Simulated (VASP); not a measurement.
# TbW in VASP: a series of runs

TbW is run at these levels: PBE; tasks: single point, relaxation of cell and atoms.

Program: VASP 6.6.1. These are calculated values, not measurements. Logs are shortened: lines on timing, memory, paths and dates and some standing lists are left out, and cuts for length are marked.

## 1. The cell of the first run

The typed cell holds 2 atoms: a = 4.107 Å, b = 4.107 Å, c = 4.107 Å, α = 120.00°, β = 120.00°, γ = 89.99°.

The cell was generated, and may not be a known phase.

## 2. Single point, PBE

Contents of INCAR:

```
SYSTEM = TbW
PREC     = Accurate       ! precision mode
ENCUT    = 500            ! plane-wave cutoff, eV
EDIFF    = 1E-6           ! SCF threshold, eV
ISMEAR   = 0              ! smearing method
SIGMA    = 0.2            ! smearing width, eV
LREAL    = .FALSE.        ! projectors in reciprocal space
LASPH    = .TRUE.         ! aspherical terms in the spheres
NELM     = 200            ! most SCF steps
ALGO     = Normal         ! electronic algorithm
ISIF     = 2              ! what is computed and relaxed
LWAVE    = .FALSE.        ! write WAVECAR
LCHARG   = .FALSE.        ! write CHGCAR
GGA      = PE             ! functional
NBANDS   = 18             ! bands
GGA_COMPAT= .FALSE.      
LMAXMIX  = 6              ! l up to which the mixer works
```

Contents of KPOINTS:

```
regular mesh
0
G
  6 6 6
  0 0 0
```

Contents of POSCAR:

```
TbW
1.0
   -2.0535955010      2.0535955010      2.9046273764
    2.0535955010     -2.0535955010      2.9046273764
    2.0535955010      2.0535955010     -2.9046273764
Tb W
1 1
Direct
    0.0000000000      0.0000000000      0.0000000000
    0.5000000000      0.5000000000      0.0000000000
```

Potentials or basis: VASP PAW PBE potentials, release 64 (Tb_3, W_sv), 4f in core.

Run with:

```console
$ cat potpaw_PBE.64/Tb_3/POTCAR potpaw_PBE.64/W_sv/POTCAR > POTCAR
$ mpirun -np 1 vasp_std > vasp.out
```

OUTCAR:

```text
SYSTEM = TbW
   PREC = Accurate
   ENCUT = 500
   EDIFF = 1E-6
   ISMEAR = 0
   LREAL = .FALSE.
   LASPH = .TRUE.
   NELM = 200
   ISIF = 2
   GGA = PE

 ion  position               nearest neighbor table
   1  0.000  0.000  0.000-   2 2.90   2 2.90   2 2.90   2 2.90   2 2.90   2 2.90
   2  0.500  0.500  0.000-   1 2.90   1 2.90   1 2.90   1 2.90   1 2.90   1 2.90

  LATTYP: Found a body centered tetragonal cell.
 ALAT       =     4.1071910020
 C/A-ratio  =     1.4144106641

  Lattice vectors:

 A1 = (  -2.0535955010,   2.0535955010,   2.9046273764)
 A2 = (   2.0535955010,  -2.0535955010,   2.9046273764)
 A3 = (   2.0535955010,   2.0535955010,  -2.9046273764)

Analysis of symmetry for initial positions (statically):
=====================================================================
 Subroutine PRICEL returns:
 Original cell was already a primitive cell.

 Routine SETGRP: Setting up the symmetry group for a
 body centered tetragonal supercell.

 Subroutine GETGRP returns: Found 16 space group operations
 (whereof 16 operations were pure point group operations)
 out of a pool of 16 trial point group operations.

The static configuration has the point symmetry D_4h.

Analysis of symmetry for dynamics (positions and initial velocities):
=====================================================================
 Subroutine PRICEL returns:
 Original cell was already a primitive cell.

 Routine SETGRP: Setting up the symmetry group for a
 body centered tetragonal supercell.

 Subroutine GETGRP returns: Found 16 space group operations
 (whereof 16 operations were pure point group operations)
 out of a pool of 16 trial point group operations.

The dynamic configuration has the point symmetry D_4h.

 Subroutine INISYM returns: Found 16 space group operations
 (whereof 16 operations are pure point group operations),
 and found     1 'primitive' translations

----------------------------------------------------------------------------------------

                                     Primitive cell

  volume of cell :      48.9982

  direct lattice vectors                    reciprocal lattice vectors
    -2.053595501  2.053595501  2.904627376     0.000000000  0.243475407  0.172139120
     2.053595501 -2.053595501  2.904627376     0.243475407  0.000000000  0.172139120
     2.053595501  2.053595501 -2.904627376     0.243475407  0.243475407  0.000000000

  length of vectors
     4.107477226  4.107477226  4.107477226     0.298181405  0.298181405  0.344326222

  position of ions in fractional coordinates (direct lattice)
     0.000000000  0.000000000  0.000000000
     0.500000000  0.500000000  0.000000000

  ion indices of the primitive-cell ions
   primitive index   ion index
                 1           1
                 2           2

----------------------------------------------------------------------------------------

 KPOINTS: regular mesh

Automatic generation of k-mesh.
 Grid dimensions read from file:
 generate k-points for:    6    6    6

 Generating k-lattice:

  Cartesian coordinates                     Fractional coordinates (reciprocal lattice)
     0.000000000  0.040579234  0.028689853     0.166666667  0.000000000  0.000000000
     0.040579234  0.000000000  0.028689853     0.000000000  0.166666667  0.000000000
     0.040579234  0.040579234  0.000000000     0.000000000  0.000000000  0.166666667

  Length of vectors
     0.049696901  0.049696901  0.057387704

  Shift w.r.t. Gamma in fractional coordinates (k-lattice)
     0.000000000  0.000000000  0.000000000

 Subroutine IBZKPT returns following result:
 ===========================================

 Found     30 irreducible k-points:

 Following reciprocal coordinates:
            Coordinates               Weight
  0.000000  0.000000  0.000000      1.000000
  0.166667 -0.000000  0.000000      8.000000
  0.333333 -0.000000  0.000000      8.000000
  0.500000 -0.000000  0.000000      4.000000
  0.166667  0.166667  0.000000      8.000000
  0.333333  0.166667  0.000000     16.000000
[... 16 lines left out ...]
 -0.333333 -0.333333  0.166667      8.000000
 -0.166667 -0.333333  0.166667      8.000000
 [... further k-points ...]
   k-points           NKPTS =     30   k-points in BZ     NKDIM =     30   number of bands    NBANDS=     18
   number of dos      NEDOS =    301   number of ions     NIONS =      2
   total plane-waves  NPLWV =  27000
   dimension x,y,z NGX =    30 NGY =   30 NGZ =   30
   dimension x,y,z NGXF=    60 NGYF=   60 NGZF=   60
   ions per type =               1   1
   NGX,Y,Z   is equivalent  to a cutoff of  12.14, 12.14, 12.14 a.u.
   NGXF,Y,Z  is equivalent  to a cutoff of  24.28, 24.28, 24.28 a.u.
 SYSTEM =  TbW
   PREC   = accura    normal or accurate (medium, high low for compatibility)
   ISTART =      0    job   : 0-new  1-cont  2-samecut
   ICHARG =      2    charge: 1-file 2-atom 10-const
   ISPIN  =      1    spin polarized calculation?
   LNONCOLLINEAR =      F non collinear calculations
   LSORBIT =      F    spin-orbit coupling
   LASPH  =      T    aspherical Exc in radial PAW
   ENCUT  =  500.0 eV  36.75 Ry    6.06 a.u.   7.49  7.49  7.49*2*pi/ulx,y,z
   NELM   =    200;   NELMIN=  2; NELMDL= -5     # of ELM steps
   EDIFF  = 0.1E-05   stopping-criterion for ELM
   LREAL  =      F    real-space projection
   EDIFFG = 0.1E-04   stopping-criterion for IOM
   NSW    =      0    number of steps for IOM
   IBRION =     -1    ionic relax: 0-MD 1-quasi-New 2-CG
   NFREE  =      0    steps in history (QN), initial steepest desc. (CG)
   ISIF   =      2    stress and relaxation
   ISYM   =      2    0-nonsym 1-usesym 2-fastsym
   POTIM  = 0.5000    time-step for ionic-motion
   TEBEG  =    0.0;   TEEND  =   0.0 temperature during run
   PSTRESS=    0.0 pullay stress
   NELECT =      23.0000    total number of electrons
   NUPDOWN=      -1.0000    fix difference up-down
   EMIN   =  10.00;   EMAX   =-10.00  energy-range for DOS
   EFERMI =   0.00;   METHOD = LEGACY
   ISMEAR =     0;   SIGMA  =   0.20  broadening in eV -4-tet -1-fermi 0-gaus
   EFERMI_NEDOS =   21; number of points for ismear=-14 and -15
   IALGO  =     38    algorithm
   IMIX   =      4    mixing-type and parameters
     AMIX     =   0.40;   BMIX     =  1.00
     AMIX_MAG =   1.60;   BMIX_MAG =  1.00
  volume/ion in A,a.u.               =      24.50       165.33
  Fermi-wavevector in a.u.,A,eV,Ry     =   1.272303  2.404305 22.024513  1.618756
  Thomas-Fermi vector in A             =   2.405189
   LORBIT       =      0    0 simple, 1 ext, 2 COOP (PROOUT), +10 PAW based schemes
   GGA     = PE    functional components
   LHFCALC =     F    Hartree Fock is set to
   AEXX    =    0.0000 exact exchange contribution
   IVDW    =     0    specifies the selected vdW correction
   LEPSILON=     F    determine dielectric tensor
   LRPA    =     F    only Hartree local field effects (RPA)
 non-spin polarized calculation
 Gauss-broadening in eV      SIGMA  =   0.20
  energy-cutoff  :      500.00
  volume of cell :       49.00
 maximum number of plane-waves:      1267
 NGX is ok and might be reduce to    30
   NGX = 15   NGY = 15   NGZ = 15

 number of electron      23.0000004 magnetization

 Free energy of the ion-electron system (eV)
  ---------------------------------------------------
  ext. energy  EPLUGINS =         0.00000000
  ---------------------------------------------------
  free energy    TOTEN  =       -13.97363530 eV

  energy without entropy =      -13.90349208  energy(sigma->0) =      -13.93856369

 E-fermi :   4.8671     XC(G=0): -11.0177

 val. band max:        4.7976291020   @ k =   0.1667   0.1667   0.1667
 cond. band min:       4.9012562757   @ k =   0.5000  -0.0000   0.0000
 fundamental gap:      0.1036271736
 Fermi energy:         4.8670827857

 k-point     1 :       0.0000    0.0000    0.0000
  band No.  band energies     occupation
      1     -68.5819      2.00000
      2     -32.8197      2.00000
      3     -32.8197      2.00000
      4     -32.8197      2.00000
      5     -16.2890      2.00000
      6     -16.2890      2.00000
[... 10 lines left out ...]
     17      11.9632      0.00000
     18      13.9096      0.00000

 k-point     2 :       0.1667   -0.0000    0.0000
  band No.  band energies     occupation
      1     -68.5820      2.00000
      2     -32.8222      2.00000
      3     -32.8195      2.00000
      4     -32.8194      2.00000
      5     -16.3580      2.00000
      6     -16.3108      2.00000
[... 10 lines left out ...]
     17      11.8110      0.00000
     18      11.8117      0.00000

 k-point     3 :       0.3333   -0.0000    0.0000
  band No.  band energies     occupation
      1     -68.5821      2.00000
      2     -32.8272      2.00000
      3     -32.8189      2.00000
      4     -32.8189      2.00000
      5     -16.4915      2.00000
      6     -16.3540      2.00000
[... 10 lines left out ...]
     17      10.2917      0.00000
     18      10.2920      0.00000

 k-point     4 :       0.5000   -0.0000    0.0000
  band No.  band energies     occupation
      1     -68.5822      2.00000
      2     -32.8297      2.00000
      3     -32.8187      2.00000
      4     -32.8186      2.00000
      5     -16.5561      2.00000
      6     -16.3754      2.00000
[... 10 lines left out ...]
     17       9.5277      0.00000
     18       9.5281      0.00000

 k-point     5 :       0.1667    0.1667    0.0000
  band No.  band energies     occupation
      1     -68.5820      2.00000
      2     -32.8250      2.00000
      3     -32.8232      2.00000
      4     -32.8177      2.00000
      5     -16.4370      2.00000
      6     -16.3444      2.00000
[... 10 lines left out ...]
     17      10.6309      0.00000
     18      10.9209      0.00000

 k-point     6 :       0.3333    0.1667    0.0000
  band No.  band energies     occupation
      1     -68.5820      2.00000
      2     -32.8303      2.00000
      3     -32.8245      2.00000
      4     -32.8187      2.00000
      5     -16.5100      2.00000
      6     -16.3741      2.00000
[... 10 lines left out ...]
     17       9.8939      0.00000
     18       9.9787      0.00000

 k-point     7 :       0.5000    0.1667    0.0000
  band No.  band energies     occupation
      1     -68.5819      2.00000
      2     -32.8313      2.00000
      3     -32.8235      2.00000
      4     -32.8215      2.00000
      5     -16.5165      2.00000
      6     -16.3870      2.00000
[... 10 lines left out ...]
     17      10.0318      0.00000
     18      10.0719      0.00000

 k-point     8 :      -0.3333    0.1667    0.0000
  band No.  band energies     occupation
      1     -68.5819      2.00000
      2     -32.8269      2.00000
      3     -32.8233      2.00000
      4     -32.8214      2.00000
      5     -16.4618      2.00000
      6     -16.3478      2.00000
[... 10 lines left out ...]
     17      10.6336      0.00000
     18      11.8026      0.00000
[... 229 lines left out ...]
     17       9.8943      0.00000
     18       9.9778      0.00000

 k-point    20 :       0.5000    0.5000    0.1667
  band No.  band energies     occupation
      1     -68.5814      2.00000
      2     -32.8405      2.00000
      3     -32.8334      2.00000
      4     -32.8238      2.00000
      5     -16.4360      2.00000
      6     -16.4061      2.00000
[... 10 lines left out ...]
     17      10.3112      0.00000
     18      10.6773      0.00000

 k-point    21 :      -0.3333    0.5000    0.1667
  band No.  band energies     occupation
      1     -68.5816      2.00000
      2     -32.8347      2.00000
      3     -32.8324      2.00000
      4     -32.8213      2.00000
      5     -16.4717      2.00000
      6     -16.4017      2.00000
[... 10 lines left out ...]
     17      10.0272      0.00000
     18      10.7623      0.00000

 k-point    22 :      -0.1667    0.5000    0.1667
  band No.  band energies     occupation
      1     -68.5819      2.00000
      2     -32.8313      2.00000
      3     -32.8235      2.00000
      4     -32.8215      2.00000
      5     -16.5164      2.00000
      6     -16.3869      2.00000
[... 10 lines left out ...]
     17      10.0315      0.00000
     18      10.0721      0.00000

 k-point    23 :      -0.3333   -0.3333    0.1667
  band No.  band energies     occupation
      1     -68.5817      2.00000
      2     -32.8306      2.00000
      3     -32.8305      2.00000
      4     -32.8217      2.00000
      5     -16.4804      2.00000
      6     -16.3753      2.00000
[... 10 lines left out ...]
     17      10.3659      0.00000
     18      10.4293      0.00000

 k-point    24 :      -0.1667   -0.3333    0.1667
  band No.  band energies     occupation
      1     -68.5819      2.00000
      2     -32.8269      2.00000
      3     -32.8233      2.00000
      4     -32.8213      2.00000
      5     -16.4616      2.00000
      6     -16.3478      2.00000
[... 10 lines left out ...]
     17      10.6343      0.00000
     18      11.8032      0.00000

 [... further k-points ...]
[... 5 lines left out ...]
  --------------------------------------------------------------------------------------
  -------------------------------------------------------------------------------------
  Total        0.0852908      0.0852908      0.0788120      0.0000000      0.0000000      0.0000000
  in kB        2.7888981      2.7888981      2.5770486      0.0000000      0.0000000      0.0000000
  external PRESSURE =       2.7182816 kB  Pullay stress =       0.0000000 kB

 VOLUME and BASIS-vectors are now :
 -----------------------------------------------------------------------------
  energy-cutoff  :      500.00
  volume of cell :       49.00
      direct lattice vectors                 reciprocal lattice vectors
    -2.053595501  2.053595501  2.904627376     0.000000000  0.243475407  0.172139120
     2.053595501 -2.053595501  2.904627376     0.243475407  0.000000000  0.172139120
     2.053595501  2.053595501 -2.904627376     0.243475407  0.243475407  0.000000000

 POSITION                                       TOTAL-FORCE (eV/Angst)
 -----------------------------------------------------------------------------------
      0.00000      0.00000      0.00000        -0.000000      0.000000     -0.000000
      0.00000      0.00000      2.90463         0.000000     -0.000000      0.000000
 -----------------------------------------------------------------------------------
    total drift:                                0.000000     -0.000000      0.000000

  FREE ENERGIE OF THE ION-ELECTRON SYSTEM (eV)
  ---------------------------------------------------
  free  energy   TOTEN  =       -13.9736353038 eV

  energy  without entropy=      -13.9034920776  energy(sigma->0) =      -13.93856369
```

Wall time 51 s (1 thread of Intel Xeon 8259CL, shared host); peak memory 0.16 GiB.

Results:

| Property | Result |
| --- | --- |
| Free energy | -13.9736 eV |
| Pressure | 0.3 GPa |
| Band gap on the k mesh | zero (an odd number of electrons rules out a gap without spin polarisation) |

Levels at points of the mesh, in eV from the Fermi level:
```
           k point  band 9  band 10  band 11  band 12  band 13  band 14
(0.00, 0.00, 0.00)   -1.82    -1.82    -1.65    -1.65    -1.65     6.40
(0.50, 0.00, 0.00)   -1.73     0.03     0.03     0.99     0.99     1.26
(0.50, 0.50, 0.00)   -2.80    -1.04    -0.76     0.93     1.21     1.21
(0.50, 0.50, 0.50)   -2.80    -1.04    -0.76     0.93     1.21     1.21
```

Caveat: spin-orbit coupling is left out, which moves the levels of the heavy elements; the 4f electrons are frozen in the core, so they carry no moment and show no levels. Spin polarisation is off, so any magnetic state and its effect on volume and gap are missing.

## 3. Single point, PBE

This run uses another cell than the first one, of 24.43 Å³/atom.

Contents of INCAR:

```
  PREC = Accurate
  ENCUT = 500
  EDIFF = 1E-6
  ISMEAR = 0
  SIGMA = 0.2
  LREAL = False
  LASPH = True
  NELM = 200
  ALGO = Normal
  ISIF = 2
  LWAVE = False
  LCHARG = False
  GGA = PE
  NBANDS = 18
  GGA_COMPAT = False
  LMAXMIX = 6
```

Contents of KPOINTS:

```
Automatic mesh
0
Gamma
  6 6 6
```

Contents of POSCAR:

```
TbW
1.0
   -2.0527315643      2.0527315643      2.8990823360
    2.0527315643     -2.0527315643      2.8990823360
    2.0527315643      2.0527315643     -2.8990823360
Tb W
1 1
Direct
    0.5000000000      0.5000000000      0.0000000000
    0.0000000000      0.0000000000      0.0000000000
```

Potentials or basis: VASP PAW PBE potentials, release 64 (Tb_3, W_sv), 4f in core.

Run with:

```console
$ cat potpaw_PBE.64/Tb_3/POTCAR potpaw_PBE.64/W_sv/POTCAR > POTCAR
$ mpirun -np 1 vasp_std > vasp.out
```

It took 47 s on 1 thread of Intel Xeon 8259CL, shared host; peak memory 0.16 GiB.

The run converged. Its results:

```yaml
Free_energy: -13.9733 eV
Pressure: 0.5 GPa
Band_gap_on_the_k_mesh: zero (an odd number of electrons rules out a gap without spin polarisation)
```

Stress tensor (GPa, compression positive):
```
0.41 0.00 0.00
0.00 0.41 0.00
0.00 0.00 0.61
```

Levels at points of the mesh, in eV from the Fermi level:
```
           k point  band 9  band 10  band 11  band 12  band 13  band 14
(0.00, 0.00, 0.00)   -1.83    -1.83    -1.66    -1.66    -1.65     6.41
(0.50, 0.00, 0.00)   -1.73     0.03     0.04     0.99     0.99     1.27
(0.50, 0.50, 0.00)   -2.81    -1.05    -0.76     0.93     1.21     1.21
(0.50, 0.50, 0.50)   -2.80    -1.04    -0.77     0.95     1.21     1.21
```

Caveat: spin-orbit coupling is left out, which moves the levels of the heavy elements; the 4f electrons are frozen in the core, so they carry no moment and show no levels.

(Continued in part 2 of 2.)

The gap in the log of VASP goes by the Fermi energy; the results here count the filled bands.